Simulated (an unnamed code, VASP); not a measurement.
# In2S: VASP beside the unnamed code, part 2 of 2

Wanted: the spread between two codes on one cell, functional and k mesh. The cell is generated by rule, not measured, and may not be a known phase. The cell is taken from a series of runs on this material, whose earlier steps may have relaxed, scaled, displaced or heated it; both programs get it as it stands.

VASP 6.6.1 and the unnamed code.

So far. Step 2 (VASP: single point, PBEsol, pair 1): The run ends at a pressure of -0.66 GPa, with forces up to 1.0 eV/Å. Step 3 (unnamed code: single point, PBEsol, pair 1): The run ends at a pressure of -0.62 GPa, with forces up to 1.0 eV/Å.

The structure was built from a prototype and need not be the compound's stable phase.

### 5. The unnamed code: single point, PBEsol, pair 2

Level of this step: the unnamed code beside VASP: Kohn-Sham DFT, plane waves, PBEsol (unnamed code).

A single point takes one fixed geometry, so differences don't come from the geometry; what else differs is listed under the comparison.

The cell is taken from a series of runs on this material, whose earlier steps may have relaxed, scaled, displaced or heated it; both programs get it as it stands.

Contents of input.yaml:

```yaml
crystal:
  lattice:
    - [6.2898146533, 0.0, 0.0]
    - [0.0, 6.2898146533, 0.0]
    - [0.0, 0.0, 12.5796293066]
  atoms:
    - { symbol: S, position: [0.0063594879, 0.0, 0.5] }
    - { symbol: S, position: [-0.0063594879, 0.0, 0.0] }
    - { symbol: S, position: [0.5, 0.5063594879, 0.25] }
    - { symbol: S, position: [0.5, 0.4936405121, 0.75] }
    - { symbol: In, position: [0.2504261224, 0.2495738776, 0.125] }
    - { symbol: In, position: [0.2495738776, 0.2504261224, 0.625] }
    - { symbol: In, position: [0.7504261224, 0.7495738776, 0.125] }
    - { symbol: In, position: [0.7495738776, 0.7504261224, 0.625] }
    - { symbol: In, position: [0.7495738776, 0.2495738776, 0.375] }
    - { symbol: In, position: [0.7504261224, 0.2504261224, 0.875] }
    - { symbol: In, position: [0.2495738776, 0.7495738776, 0.375] }
    - { symbol: In, position: [0.2504261224, 0.7504261224, 0.875] }
kpoints:
  mp_grid: { grid: [6, 6, 4] }
hamiltonian:
  xc: pbesol
scf:
  occupations: { method: methfessel_paxton, width: 0.2 }
output:
  forces: true
  stress: true
  eigenvalues: true
```

Started as:

```
dft run input.yaml --threads 8 --pin off --max-ram 14336MiB --backend cpu --events-out ev --progress --plain --runs-dir out
```

Numbers of over 12 decimals in the logs are rounded to 6 here.

Log:

```text
[...]
Crystal: 12 atoms, lattice volume = 497.672 Å³
Basis set: ecut = 420 eV, 9863 PW (Γ), exchange–correlation on 90×90×180 points (8 copies of the dense FFT grid, shifted against one another)
Bands: 77, of which v1, the nominal top of the filled ones, is band 64 counted from 1 (63 counted from 0)
Symmetry: 8 space group operations
[...]
k-point 0: bands = [... 60 lower, 3.0949, 3.4576, 3.4935, 3.8531, 3.8531, 3.8842, 4.0602, 4.0602, ... 9 higher]
  k-point 1: bands = [... 60 lower, 3.2344, 3.4926, 3.5375, 3.6219, 3.7827, 3.7941, 3.8096, 4.2612, ... 9 higher]
  k-point 2: bands = [... 60 lower, 3.3604, 3.3604, 3.6449, 3.6449, 3.6581, 3.6581, 3.7018, 3.7018, ... 9 higher]
  k-point 29: bands = [... 60 lower, 3.3675, 3.3675, 3.3803, 3.3803, 4.3098, 4.3098, 4.3174, 4.3174, ... 9 higher]
[key lines of the parts left out:]
SCF converged after 9 iterations
Free energy (F): -47737.157465 eV
Fermi energy:    3.622641 eV
P = ⅓ Tr σ = -0.0112 GPa (-0.112 kbar)
```

Wall time 16 s (8 threads of Arm Neoverse V2, shared host); peak memory 2 GiB.

The run ends at a pressure of -0.01 GPa, with forces up to 0.20 eV/Å.

### 6. VASP: single point, PBEsol, pair 2

The same cell, functional, mesh and smearing now go to VASP, with its own data sets.

Contents of INCAR:

```
SYSTEM = In2S
PREC = Accurate
ENCUT = 500
EDIFF = 1E-06
NELM = 120
ISMEAR = 1
SIGMA = 0.2
LREAL = .FALSE.
ALGO = Normal
GGA = PS
NBANDS = 79
LORBIT = 11
LWAVE = .FALSE.
LCHARG = .FALSE.
ISIF = 2
LASPH = .TRUE.
GGA_COMPAT = .FALSE.
KPAR = 2
```

Contents of POSCAR:

```
In2S
1.0
    6.2898146533      0.0000000000      0.0000000000
    0.0000000000      6.2898146533      0.0000000000
    0.0000000000      0.0000000000     12.5796293066
S In
4 8
Direct
    0.0063594879      0.0000000000      0.5000000000
    0.9936405121      0.0000000000      0.0000000000
    0.5000000000      0.5063594879      0.2500000000
    0.5000000000      0.4936405121      0.7500000000
    0.2504261224      0.2495738776      0.1250000000
    0.2495738776      0.2504261224      0.6250000000
    0.7504261224      0.7495738776      0.1250000000
    0.7495738776      0.7504261224      0.6250000000
    0.7495738776      0.2495738776      0.3750000000
    0.7504261224      0.2504261224      0.8750000000
    0.2495738776      0.7495738776      0.3750000000
    0.2504261224      0.7504261224      0.8750000000
```

Contents of KPOINTS:

```
Automatic mesh
0
Gamma
6 6 4
0 0 0
```

The projector-augmented-wave data sets are S and In_d (PBE family, release 64).

Started as:

```
mpirun -np 2 vasp_std
```

Log:

```text
[banner, memory and clock lines left out]
running    2 mpi-ranks, on    1 nodes
[...]
[... a notice as in an earlier step ...]

 LDA part: xc-table for (Slater+PW92), standard interpolation
 POSCAR, INCAR and KPOINTS ok, starting setup
[...]
entering main loop
       N       E                     dE             d eps       ncg     rms          rms(c)
DAV:   1     0.127833657821E+04    0.12783E+04   -0.54519E+04  4740   0.167E+03
DAV:   2     0.161969553573E+03   -0.11164E+04   -0.10854E+04  4748   0.448E+02
DAV:   3    -0.201997145174E+02   -0.18217E+03   -0.17273E+03  5625   0.195E+02
DAV:   4    -0.393203839489E+02   -0.19121E+02   -0.18194E+02  5712   0.573E+01
[...]
DAV:  14    -0.356799909767E+02    0.34750E-05   -0.83339E-05  6125   0.362E-02    0.480E-02
DAV:  15    -0.356799777192E+02    0.13258E-04   -0.48405E-05  4731   0.218E-02    0.134E-02
DAV:  16    -0.356799781306E+02   -0.41139E-06   -0.46096E-06  4185   0.868E-03
   1 F= -.35679978E+02 E0= -.35682559E+02  d E =0.774283E-02
```

From OUTCAR (step 6):

```text
  Total       -0.0237724     -0.0237724     -0.1036095      0.0000000      0.0000000      0.0000000
  in kB       -0.0765316     -0.0765316     -0.3335544      0.0000000      0.0000000      0.0000000
  external PRESSURE =      -0.1622059 kB  Pullay stress =       0.0000000 kB

 POSITION                                       TOTAL-FORCE (eV/Angst)
 -----------------------------------------------------------------------------------
      0.04000      0.00000      6.28981         0.204580     -0.000000      0.000000
      6.24981      0.00000      0.00000        -0.204580     -0.000000     -0.000000
      3.14491      3.18491      3.14491         0.000000      0.204580     -0.000000
      3.14491      3.10491      9.43472         0.000000     -0.204580      0.000000
      1.57513      1.56977      1.57245         0.045353     -0.045353     -0.000000
      1.56977      1.57513      7.86227        -0.063108      0.063108     -0.000000
      4.72004      4.71468      1.57245         0.063108     -0.063108     -0.000000
      4.71468      4.72004      7.86227        -0.045353      0.045353      0.000000
      4.71468      1.56977      4.71736        -0.045353     -0.045353     -0.000000
      4.72004      1.57513     11.00718         0.063108      0.063108     -0.000000
      1.56977      4.71468      4.71736        -0.063108     -0.063108     -0.000000
      1.57513      4.72004     11.00718         0.045353      0.045353     -0.000000
 -----------------------------------------------------------------------------------
    total drift:                               -0.000000      0.000000     -0.000000

  FREE ENERGIE OF THE ION-ELECTRON SYSTEM (eV)
  ---------------------------------------------------
  free  energy   TOTEN  =       -35.6799781306 eV

  energy  without entropy=      -35.6877209581  energy(sigma->0) =      -35.68255907

[... 2 parts as in an earlier step ...]

[... 1 further part left out ...]
[key lines of the parts left out:]
E-fermi :   2.2697
```

The run ends at a pressure of -0.02 GPa, with forces up to 0.20 eV/Å.

### 7. Side by side

Both answers:

```
      quantity  unnamed  VASP  difference
pressure (GPa)   -0.01  -0.02       +0.01
```

Forces on 7 of the 12 atoms, those with the largest forces and the largest differences (eV/Å; atoms numbered as in POSCAR):

```
atom        unnamed x, y, z           VASP x, y, z
  S1    0.205, 0.000, 0.000    0.205, 0.000, 0.000
  S2   -0.205, 0.000, 0.000   -0.205, 0.000, 0.000
  S3    0.000, 0.205, 0.000    0.000, 0.205, 0.000
  S4   0.000, -0.205, 0.000   0.000, -0.205, 0.000
 In6   -0.064, 0.064, 0.000   -0.063, 0.063, 0.000
 In7   0.064, -0.064, 0.000   0.063, -0.063, 0.000
In11  -0.064, -0.064, 0.000  -0.063, -0.063, 0.000
```

The forces differ by 0.5 meV/Å r.m.s., which is 0.6 % of the r.m.s. force of 0.077 eV/Å (both taken over all components).

### 8. VASP: single point, PBEsol, pair 3

With cell and atoms fixed, the geometry can't cause a difference; cores, projectors, grids and the points listed under the comparison can.

INCAR is that of step 6.

Contents of POSCAR:

```
In2S
1.0
    6.2898146533      0.0000000000      0.0000000000
    0.0000000000      6.2898146533      0.0000000000
    0.0000000000      0.0000000000     12.5796293066
S In
4 8
Direct
    0.0127189757      0.0000000000      0.5000000000
    0.9872810243      0.0000000000      0.0000000000
    0.5000000000      0.5127189757      0.2500000000
    0.5000000000      0.4872810243      0.7500000000
    0.2508522449      0.2491477551      0.1250000000
    0.2491477551      0.2508522449      0.6250000000
    0.7508522449      0.7491477551      0.1250000000
    0.7491477551      0.7508522449      0.6250000000
    0.7491477551      0.2491477551      0.3750000000
    0.7508522449      0.2508522449      0.8750000000
    0.2491477551      0.7491477551      0.3750000000
    0.2508522449      0.7508522449      0.8750000000
```

KPOINTS is that of step 6.

Started as:

```
mpirun -np 2 vasp_std
```

Log:

```text
[... set-up lines as in an earlier step ...]
 entering main loop
       N       E                     dE             d eps       ncg     rms          rms(c)
DAV:   1     0.127775496362E+04    0.12778E+04   -0.54526E+04  4740   0.167E+03
DAV:   2     0.162195772927E+03   -0.11156E+04   -0.10847E+04  4740   0.448E+02
DAV:   3    -0.201563589252E+02   -0.18235E+03   -0.17284E+03  5639   0.195E+02
DAV:   4    -0.393215246345E+02   -0.19165E+02   -0.18215E+02  5712   0.574E+01
[...]
DAV:  15    -0.357245075187E+02    0.16759E-03   -0.26601E-04  6236   0.503E-02    0.530E-02
DAV:  16    -0.357244817196E+02    0.25799E-04   -0.12724E-04  6141   0.365E-02    0.130E-02
DAV:  17    -0.357244815240E+02    0.19562E-06   -0.36772E-06  4216   0.767E-03
   1 F= -.35724482E+02 E0= -.35720255E+02  d E =-.126782E-01
```

From OUTCAR (step 8):

```text
  Total       -0.2731737     -0.2731737     -0.1860687      0.0000000     -0.0000000      0.0000000
  in kB       -0.8794394     -0.8794394     -0.5990186      0.0000000     -0.0000000      0.0000000
  external PRESSURE =      -0.7859658 kB  Pullay stress =       0.0000000 kB

 POSITION                                       TOTAL-FORCE (eV/Angst)
 -----------------------------------------------------------------------------------
      0.08000      0.00000      6.28981         0.294223     -0.000000      0.000000
      6.20981      0.00000      0.00000        -0.294223     -0.000000      0.000000
      3.14491      3.22491      3.14491         0.000000      0.294223      0.000000
      3.14491      3.06491      9.43472         0.000000     -0.294223      0.000000
      1.57781      1.56709      1.57245         0.068291     -0.068291      0.000000
      1.56709      1.57781      7.86227        -0.125029      0.125029     -0.000000
      4.72272      4.71200      1.57245         0.125029     -0.125029     -0.000000
      4.71200      4.72272      7.86227        -0.068291      0.068291     -0.000000
      4.71200      1.56709      4.71736        -0.068291     -0.068291      0.000000
      4.72272      1.57781     11.00718         0.125029      0.125029      0.000000
      1.56709      4.71200      4.71736        -0.125029     -0.125029      0.000000
      1.57781      4.72272     11.00718         0.068291      0.068291      0.000000
 -----------------------------------------------------------------------------------
    total drift:                               -0.000000      0.000000      0.000000

  FREE ENERGIE OF THE ION-ELECTRON SYSTEM (eV)
  ---------------------------------------------------
  free  energy   TOTEN  =       -35.7244815240 eV

  energy  without entropy=      -35.7118032784  energy(sigma->0) =      -35.72025544

[... 2 parts as in an earlier step ...]

[... 1 further part left out ...]
[key lines of the parts left out:]
E-fermi :   2.3085
```

The run ends at a pressure of -0.08 GPa, with forces up to 0.29 eV/Å.

### 9. The unnamed code: single point, PBEsol, pair 3

The same cell, functional, mesh and smearing now go to the unnamed code, which takes its cutoff from its data sets.

The cell is taken from a series of runs on this material, whose earlier steps may have relaxed, scaled, displaced or heated it; both programs get it as it stands.

Contents of input.yaml:

```yaml
crystal:
  lattice:
    - [6.2898146533, 0.0, 0.0]
    - [0.0, 6.2898146533, 0.0]
    - [0.0, 0.0, 12.5796293066]
  atoms:
    - { symbol: S, position: [0.0127189757, 0.0, 0.5] }
    - { symbol: S, position: [-0.0127189757, 0.0, 0.0] }
    - { symbol: S, position: [0.5, 0.5127189757, 0.25] }
    - { symbol: S, position: [0.5, 0.4872810243, 0.75] }
    - { symbol: In, position: [0.2508522449, 0.2491477551, 0.125] }
    - { symbol: In, position: [0.2491477551, 0.2508522449, 0.625] }
    - { symbol: In, position: [0.7508522449, 0.7491477551, 0.125] }
    - { symbol: In, position: [0.7491477551, 0.7508522449, 0.625] }
    - { symbol: In, position: [0.7491477551, 0.2491477551, 0.375] }
    - { symbol: In, position: [0.7508522449, 0.2508522449, 0.875] }
    - { symbol: In, position: [0.2491477551, 0.7491477551, 0.375] }
    - { symbol: In, position: [0.2508522449, 0.7508522449, 0.875] }
kpoints:
  mp_grid: { grid: [6, 6, 4] }
hamiltonian:
  xc: pbesol
scf:
  occupations: { method: methfessel_paxton, width: 0.2 }
output:
  forces: true
  stress: true
  eigenvalues: true
```

Started as:

```
dft run input.yaml --threads 8 --pin off --max-ram 14336MiB --backend cpu --events-out ev --progress --plain --runs-dir out
```

Log:

```text
[...]
Crystal: 12 atoms, lattice volume = 497.672 Å³
Basis set: ecut = 420 eV, 9863 PW (Γ), exchange–correlation on 90×90×180 points (8 copies of the dense FFT grid, shifted against one another)
Bands: 77, of which v1, the nominal top of the filled ones, is band 64 counted from 1 (63 counted from 0)
Symmetry: 8 space group operations
[...]
k-point 0: bands = [... 60 lower, 3.0940, 3.3903, 3.5209, 3.8238, 3.8238, 3.9394, 4.0836, 4.0836, ... 9 higher]
  k-point 1: bands = [... 60 lower, 3.2318, 3.4129, 3.5645, 3.5783, 3.7972, 3.8448, 3.8506, 4.2605, ... 9 higher]
  k-point 2: bands = [... 60 lower, 3.2976, 3.2976, 3.6418, 3.6418, 3.6851, 3.6851, 3.7502, 3.7502, ... 9 higher]
  k-point 29: bands = [... 60 lower, 3.3571, 3.3571, 3.4083, 3.4083, 4.2841, 4.2841, 4.3121, 4.3121, ... 9 higher]
[key lines of the parts left out:]
SCF converged after 10 iterations
Free energy (F): -47737.202028 eV
Fermi energy:    3.661490 eV
P = ⅓ Tr σ = -0.0813 GPa (-0.813 kbar)
```

It took 17 s on 8 threads of Arm Neoverse V2, shared host; peak memory 2 GiB.

The run ends at a pressure of -0.08 GPa, with forces up to 0.30 eV/Å.

### 10. Side by side

Both answers:

```csv
quantity,unnamed code,VASP,difference
pressure (GPa),-0.08,-0.08,0.00
```

Forces on 7 of the 12 atoms, those with the largest forces and the largest differences (eV/Å; atoms numbered as in POSCAR):

```
atom        unnamed x, y, z           VASP x, y, z
  S1    0.295, 0.000, 0.000    0.294, 0.000, 0.000
  S2   -0.295, 0.000, 0.000   -0.294, 0.000, 0.000
  S3    0.000, 0.295, 0.000    0.000, 0.294, 0.000
  S4   0.000, -0.295, 0.000   0.000, -0.294, 0.000
 In6   -0.126, 0.126, 0.000   -0.125, 0.125, 0.000
 In7   0.126, -0.126, 0.000   0.125, -0.125, 0.000
In11  -0.126, -0.126, 0.000  -0.125, -0.125, 0.000
```

The forces differ by 0.8 meV/Å r.m.s., which is 0.7 % of the r.m.s. force of 0.119 eV/Å (both taken over all components).

### 11. What came out

| Property | Result |
| --- | --- |
| r.m.s. force difference (single point, PBEsol, pair 1) | 0.45 % of the r.m.s. force |
| r.m.s. force difference (single point, PBEsol, pair 2) | 0.46 meV/Å |
| r.m.s. force difference (single point, PBEsol, pair 3) | 0.8 meV/Å |

What this shows: The r.m.s. force difference is 0.45 % of the r.m.s. force (single point, PBEsol, pair 1), within the 3 % picked in this series as the mark of a large difference. 1 further pair of this series is not shown here. How closely two codes agree says nothing of how well the functional describes the real material.

[Lines on the potential files, build, host, timing and source positions are cut from VASP's logs without a mark.]

[Logs are printed without paths, hosts, clocks, repeated set-up lines and the standing remarks that a program may print on its own settings, such as how far it seeks lower states.]

[Hosts, paths, dates, database ids (printed as entryN), source tags and the programs' standing remarks are cut or masked in the printed files.]

[VASP runs that did not converge can be left out without a line of their own.]
